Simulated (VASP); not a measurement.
A convergence study with VASP on Re (hcp): one setting is varied, all else stays as given below, so the limit is that of these other settings.

```xyz
2
Lattice="1.3800 -2.3902 0.0000 1.3800 2.3902 0.0000 0.0000 0.0000 4.4600" Properties=species:S:1:pos:R:3 pbc="T T T"
Re     1.3800     0.7967     1.1150
Re     1.3800    -0.7967     3.3450
```

Level of theory: PBEsol GGA, VASP's PBE PAW potentials (set 64) (plane waves; VASP 6.6.1). The tightest run used: 550 eV cut-off, 19×19×10 Monkhorst-Pack mesh, first-order Methfessel-Paxton smearing of 0.10 eV, potentials Re.

```csv
setting,E (eV/atom),pressure (GPa),irreducible k-points
1×1×1 mesh,-11.5829,40.32,1
2×2×1 mesh,-13.2834,0.01,2
3×3×2 mesh,-13.2065,2.90,3
4×4×2 mesh,-13.3791,-3.65,6
5×5×3 mesh,-13.3877,-6.38,10
6×6×3 mesh,-13.3934,-4.89,24
7×7×4 mesh,-13.3884,-4.08,16
8×8×4 mesh,-13.3793,-4.10,40
```

Problem. These are the cheaper rows. Estimate the results at 19×19×10 mesh, and how far the last row shown lies from them.

Solution. 
| quantity | tightest run | last row shown is off by |
|---|---|---|
| E (eV/atom) | -13.3670 | -0.0124 |
| pressure (GPa) | -4.20 | 0.10 |

The compound is Re in the hcp structure. The cell was not relaxed at this level.
